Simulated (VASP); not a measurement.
VASP ran on this input.

### INCAR
```
SYSTEM = VN
PREC = Accurate
ENCUT = 520
EDIFF = 1E-6
NELM = 100
ALGO = Normal
LREAL = .FALSE.
LASPH = .TRUE.
ISMEAR = 1
SIGMA = 0.1
LMAXMIX = 4
LWAVE = .FALSE.
LCHARG = .FALSE.
ISIF = 2
METAGGA = R2SCAN
LEPSILON = .TRUE.
```

File POSCAR:
```
VN
1
    0.0000000000     2.0700000000     2.0700000000
    2.0700000000     0.0000000000     2.0700000000
    2.0700000000     2.0700000000     0.0000000000
V N
1 1
Direct
  0.0000000000   0.0000000000   0.0000000000
  0.5000000000   0.5000000000   0.5000000000
```

**KPOINTS**
```
Automatic mesh
0
Gamma
11 11 11
0 0 0
```

POTCAR, in this order: V_sv N (PBE.64 set). Program: vasp_std.

Does this input run properly? What does VASP do?

There is a fault: LEPSILON was set with a meta-GGA. VASP stops with an error: You have switched on METAGGA and linear-response routines. This combination is currently not supported. If you have selected LEPSILON=.TRUE., you can try using LCALCEPS=.TRUE. instead. In all other cases, VASP will stop. SOOO sorry... ----> I REFUSE TO CONTINUE WITH THIS SICK JOB ... BYE!!! <----

File standard output:
```
...
 WAVECAR not read
 entering main loop
       N       E                     dE             d eps       ncg     rms          rms(c)
DAV:   1     0.142884556258E+03    0.14288E+03   -0.10407E+04  1456   0.161E+03
DAV:   2    -0.276912378643E+02   -0.17058E+03   -0.16557E+03  1566   0.436E+02
DAV:   3    -0.358709826336E+02   -0.81797E+01   -0.80816E+01  1648   0.971E+01
DAV:   4    -0.359982955733E+02   -0.12731E+00   -0.12720E+00  1661   0.117E+01
DAV:   5    -0.360000902918E+02   -0.17947E-02   -0.17946E-02  1639   0.118E+00    0.324E+01
DAV:   6    -0.261595847374E+02    0.98405E+01   -0.34407E+01  1890   0.824E+01    0.832E+00
DAV:   7    -0.256671588963E+02    0.49243E+00   -0.55709E+00  1571   0.324E+01    0.770E+00
DAV:   8    -0.255999314138E+02    0.67227E-01   -0.44983E-01  1559   0.998E+00    0.105E+00
DAV:   9    -0.255903736235E+02    0.95578E-02   -0.49051E-02  1486   0.353E+00    0.265E-01
DAV:  10    -0.255904454720E+02   -0.71848E-04   -0.30489E-03  1531   0.581E-01    0.127E-01
DAV:  11    -0.255904706555E+02   -0.25183E-04   -0.31991E-05  1521   0.694E-02    0.111E-01
DAV:  12    -0.255905684172E+02   -0.97762E-04   -0.47599E-04  1456   0.293E-01    0.743E-02
DAV:  13    -0.255905406455E+02    0.27772E-04   -0.60820E-05  1456   0.646E-02    0.245E-02
DAV:  14    -0.255905382128E+02    0.24328E-05   -0.65203E-06  1576   0.236E-02    0.824E-03
DAV:  15    -0.255905382240E+02   -0.11255E-07   -0.20924E-06  1186   0.126E-02

 -----------------------------------------------------------------------------
|                                                                             |
|           W    W    AA    RRRRR   N    N  II  N    N   GGGG   !!!           |
|           W    W   A  A   R    R  NN   N  II  NN   N  G    G  !!!           |
|           W    W  A    A  R    R  N N  N  II  N N  N  G       !!!           |
|           W WW W  AAAAAA  RRRRR   N  N N  II  N  N N  G  GGG   !            |
|           WW  WW  A    A  R   R   N   NN  II  N   NN  G    G                |
|           W    W  A    A  R    R  N    N  II  N    N   GGGG   !!!           |
|                                                                             |
|     Your highest band is occupied at some k-points! Unless you are          |
|     performing a calculation for an insulator or semiconductor, without     |
|     unoccupied bands, you have included TOO FEW BANDS!! Please increase     |
|     the parameter NBANDS in file INCAR to ensure that the highest band      |
|     is unoccupied at all k-points. It is always recommended to include      |
|     a few unoccupied bands to accelerate the convergence of                 |
|     molecular-dynamics runs (even for insulators or semiconductors),        |
|     since the presence of unoccupied bands improves wavefunction            |
|     prediction and helps to suppress 'band-crossings'.                      |
|                                                                             |
 -----------------------------------------------------------------------------

   1 F= -.25590538E+02 E0= -.25590450E+02  d E =-.264485E-03

 -----------------------------------------------------------------------------
|                                                                             |
|     EEEEEEE  RRRRRR   RRRRRR   OOOOOOO  RRRRRR      ###     ###     ###     |
|     E        R     R  R     R  O     O  R     R     ###     ###     ###     |
|     E        R     R  R     R  O     O  R     R     ###     ###     ###     |
|     EEEEE    RRRRRR   RRRRRR   O     O  RRRRRR       #       #       #      |
|     E        R   R    R   R    O     O  R   R                               |
|     E        R    R   R    R   O     O  R    R      ###     ###     ###     |
|     EEEEEEE  R     R  R     R  OOOOOOO  R     R     ###     ###     ###     |
|                                                                             |
|     You have switched on METAGGA and linear-response routines. This         |
|     combination is currently not supported. If you have selected            |
|     LEPSILON=.TRUE., you can try using LCALCEPS=.TRUE. instead. In all      |
|     other cases, VASP will stop. SOOO sorry...                              |
|                                                                             |
|       ---->  I REFUSE TO CONTINUE WITH THIS SICK JOB ... BYE!!! <----       |
|                                                                             |
 -----------------------------------------------------------------------------
```

To mend it, use a GGA with LEPSILON, or finite fields (LCALCEPS) with the meta-GGA. The plain static run on this cell (PBE GGA, plane waves, VASP's PBE PAW potentials (set 64)) converges, and its OSZICAR ends with
```
   1 F= -.19296447E+02 E0= -.19296492E+02  d E =0.135300E-03
```

The compound is VN in the rock salt structure, which distorts at low temperature. The cell was not relaxed at this level. The run is not spin-polarised, so no magnetic state was tried. VASP warned that the highest band is occupied, so more bands are needed.
